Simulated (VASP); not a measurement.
VASP runs on CdSe (space group P6_3mc) share one base input (PBE GGA, plane waves, VASP's PBE PAW potentials (set 64)) and change the settings named in each case.

**KPOINTS**
```
Automatic mesh
0
gamma
  7 7 4
```

**INCAR**
```
ENCUT=300
EDIFF=1E-6   ! SCF stop (eV)
ISMEAR=0   ! Gaussian
LCHARG=.FALSE.
NELM=100   ! most electronic steps
LREAL=.FALSE.   ! projection in real space or not
ISIF=2   ! forces and stress, cell fixed
SIGMA=0.01   ! width (eV)
LMAXMIX=4   ! l cut-off of mixed one-centre charges
SYSTEM=CdSe
ALGO=Normal   ! blocked Davidson
PREC=Accurate
LWAVE=.FALSE.
GGA=PE
LASPH=.TRUE.
```

**POSCAR**
```
CdSe
4.346090
  1.0000000000   0.0000000000   0.0000000000
 -0.5000000000   0.8660253239   0.0000000000
  0.0000000000   0.0000000000   1.6313145839
Cd Se
2 2
direct
  0.6666670000   0.3333330000   0.4999500000
  0.3333330000   0.6666670000   0.9999500000
  0.6666670000   0.3333330000   0.8759100000
  0.3333330000   0.6666670000   0.3759100000
```

POTCAR, in this order: Cd Se (PBE.64 set). Program: vasp_std.

```csv
change,E(σ→0) (eV/atom),pressure (GPa)
base run,-2.7424,1.48
"GGA removed, POTCAR Cd Se (LDA.64 set)",-3.3623,?
"GGA_COMPAT = .FALSE., LNONCOLLINEAR = .TRUE., LSORBIT = .TRUE., MAGMOM = 0.0 0.0 0.0 0.0 0.0 0.0 0.0 0.0 0.0 0.0 0.0 0.0, program vasp_ncl",-2.7662,1.46
KPOINTS 3×3×2 Γ-centred mesh,-2.6910,1.84
```

**Question.** Fill in the missing entries.

**Answer.** 
- GGA removed, POTCAR Cd Se (LDA.64 set), pressure (GPa): -2.97

Energies of different potentials or functionals have different zeros.  At 300 eV the pressure can carry a Pulay error.

Left out are runs that ran out of time, are held back, or changed the cell or the kind of run, fixed moments of cells without a moment, rows past the twelfth, gaps on odd meshes, pressures of charged cells and columns that move by less than the noise.

The structure comes from a computed database's CdSe entry (P6_3mc); how it stands against other phases isn't given here. The cell was not relaxed at this level.
